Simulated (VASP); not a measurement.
OSZICAR of a VASP run on Ag:

File OSZICAR:
```
       N       E                     dE             d eps       ncg     rms          rms(c)
DAV:   1     0.219102178357E+04    0.21910E+04   -0.15567E+05  1928   0.110E+03
DAV:   2    -0.109368670662E+02   -0.22020E+04   -0.20852E+04  2065   0.283E+02
DAV:   3    -0.967268190608E+02   -0.85790E+02   -0.83820E+02  2088   0.542E+01
DAV:   4    -0.980682897615E+02   -0.13415E+01   -0.13378E+01  2144   0.681E+00
DAV:   5    -0.980982598922E+02   -0.29970E-01   -0.29953E-01  2184   0.987E-01    0.350E+01
DAV:   6    -0.899372313128E+02    0.81610E+01   -0.28820E+01  2016   0.149E+01    0.225E+01
DAV:   7    -0.895429548682E+02    0.39428E+00   -0.82939E-01  1992   0.218E+00    0.979E+00
DAV:   8    -0.894677764418E+02    0.75178E-01   -0.62108E-02  1984   0.168E+00    0.576E-01
DAV:   9    -0.894660327590E+02    0.17437E-02   -0.10045E-02  2059   0.676E-01    0.193E-01
DAV:  10    -0.894659036739E+02    0.12909E-03   -0.23649E-03  2032   0.187E-01    0.823E-02
DAV:  11    -0.894657589040E+02    0.14477E-03   -0.86348E-04  1976   0.190E-01    0.786E-02
DAV:  12    -0.894656774341E+02    0.81470E-04   -0.19294E-04  1984   0.973E-02    0.171E-02
DAV:  13    -0.894658891577E+02   -0.21172E-03   -0.86811E-05  1915   0.178E-02    0.155E-02
DAV:  14    -0.894659650692E+02   -0.75912E-04   -0.38847E-05  1276   0.130E-02    0.709E-03
DAV:  15    -0.894660482923E+02   -0.83223E-04   -0.10730E-05  1190   0.851E-03    0.353E-03
DAV:  16    -0.894660964429E+02   -0.48151E-04   -0.38236E-06  1227   0.338E-03    0.209E-03
DAV:  17    -0.894661659744E+02   -0.69531E-04   -0.40120E-06  1188   0.284E-03    0.196E-03
DAV:  18    -0.894661978661E+02   -0.31892E-04   -0.87209E-07  1182   0.254E-03    0.757E-04
DAV:  19    -0.894662326382E+02   -0.34772E-04   -0.66673E-07  1143   0.109E-03    0.441E-04
DAV:  20    -0.894662393523E+02   -0.67140E-05   -0.17461E-07  1124   0.393E-04
   1 F= -.10698277E+03 E0= -.10697800E+03  d E =-.106983E+03
       N       E                     dE             d eps       ncg     rms          rms(c)
DAV:   1    -0.895394603478E+02   -0.73228E-01   -0.23948E+01  1896   0.900E+00    0.307E-01
DAV:   2    -0.895530677865E+02   -0.13607E-01   -0.14089E-01  1974   0.106E+00    0.256E-01
DAV:   3    -0.895527573431E+02    0.31044E-03   -0.26050E-03  1974   0.123E-01    0.167E-01
DAV:   4    -0.895525733479E+02    0.18400E-03   -0.91786E-04  1916   0.800E-02    0.356E-02
DAV:   5    -0.895525666300E+02    0.67179E-05   -0.53493E-05  1958   0.319E-02
   2 F= -.10703853E+03 E0= -.10703366E+03  d E =-.557638E-01
       N       E                     dE             d eps       ncg     rms          rms(c)
DAV:   1    -0.896021985901E+02   -0.49625E-01   -0.58435E+01  1896   0.141E+01    0.441E-01
DAV:   2    -0.896355205888E+02   -0.33322E-01   -0.34347E-01  1974   0.166E+00    0.386E-01
DAV:   3    -0.896349612843E+02    0.55930E-03   -0.60974E-03  1977   0.188E-01    0.269E-01
DAV:   4    -0.896342899421E+02    0.67134E-03   -0.22255E-03  1932   0.120E-01    0.696E-02
DAV:   5    -0.896343061288E+02   -0.16187E-04   -0.15119E-04  1985   0.512E-02    0.309E-02
DAV:   6    -0.896342824254E+02    0.23703E-04   -0.35225E-05  1596   0.118E-02    0.152E-02
DAV:   7    -0.896342799983E+02    0.24271E-05   -0.23450E-05  1116   0.963E-03
   3 F= -.10707226E+03 E0= -.10706740E+03  d E =-.894858E-01
       N       E                     dE             d eps       ncg     rms          rms(c)
DAV:   1    -0.897020855653E+02   -0.67803E-01   -0.26660E+01  1896   0.956E+00    0.336E-01
DAV:   2    -0.897165666375E+02   -0.14481E-01   -0.14732E-01  1930   0.110E+00    0.251E-01
DAV:   3    -0.897160765301E+02    0.49011E-03   -0.25237E-03  1982   0.149E-01    0.173E-01
DAV:   4    -0.897158329856E+02    0.24354E-03   -0.15537E-03  1940   0.111E-01    0.406E-02
DAV:   5    -0.897157923741E+02    0.40611E-04   -0.11325E-04  1943   0.344E-02    0.130E-02
DAV:   6    -0.897157887460E+02    0.36281E-05   -0.11998E-05  1105   0.882E-03
   4 F= -.10710695E+03 E0= -.10710221E+03  d E =-.346982E-01
       N       E                     dE             d eps       ncg     rms          rms(c)
DAV:   1    -0.897888596784E+02   -0.73067E-01   -0.10382E+02  1896   0.189E+01    0.614E-01
DAV:   2    -0.898448922579E+02   -0.56033E-01   -0.56834E-01  1914   0.217E+00    0.497E-01
DAV:   3    -0.898433223874E+02    0.15699E-02   -0.92288E-03  1998   0.269E-01    0.362E-01
DAV:   4    -0.898420291344E+02    0.12933E-02   -0.66544E-03  1924   0.208E-01    0.766E-02
DAV:   5    -0.898419070867E+02    0.12205E-03   -0.36046E-04  1943   0.683E-02    0.290E-02
DAV:   6    -0.898418966514E+02    0.10435E-04   -0.44233E-05  1778   0.166E-02    0.161E-02
DAV:   7    -0.898418947005E+02    0.19509E-05   -0.22216E-05  1132   0.118E-02
   5 F= -.10714164E+03 E0= -.10713768E+03  d E =-.693849E-01
       N       E                     dE             d eps       ncg     rms          rms(c)
DAV:   1    -0.898739415379E+02   -0.32045E-01   -0.20193E+01  1896   0.832E+00    0.273E-01
DAV:   2    -0.898849207068E+02   -0.10979E-01   -0.11186E-01  1914   0.961E-01    0.206E-01
DAV:   3    -0.898845685232E+02    0.35218E-03   -0.18756E-03  1977   0.125E-01    0.145E-01
DAV:   4    -0.898843632063E+02    0.20532E-03   -0.11702E-03  1930   0.921E-02    0.319E-02
DAV:   5    -0.898843377241E+02    0.25482E-04   -0.72448E-05  1953   0.279E-02    0.114E-02
DAV:   6    -0.898843352424E+02    0.24818E-05   -0.80978E-06  1105   0.724E-03
   6 F= -.10714411E+03 E0= -.10714103E+03  d E =-.718580E-01
```

Q: Which electronic solver shows in the log?

A: It is blocked Davidson (ALGO = Normal, or the opening steps of other solvers). The INCAR had ALGO = Normal.

Q: Can the final energy be trusted as converged?

A: The calculation finished and met its thresholds. It stopped with EDIFF = 1E-5, NELM = 100, NSW = 70 and EDIFFG = -0.03 after 6 ionic steps (PBE GGA with D3 dispersion (Becke-Johnson damping), plane waves, VASP's PBE PAW potentials (set 64)).

The cell is a thin slab with vacuum, built from Ag (fcc). Its in-plane lattice is compressed to match WS2 and held fixed (Ag–Ag 2.78 Å in plane), so the energy is that of a strained slab, not of a free Ag surface.
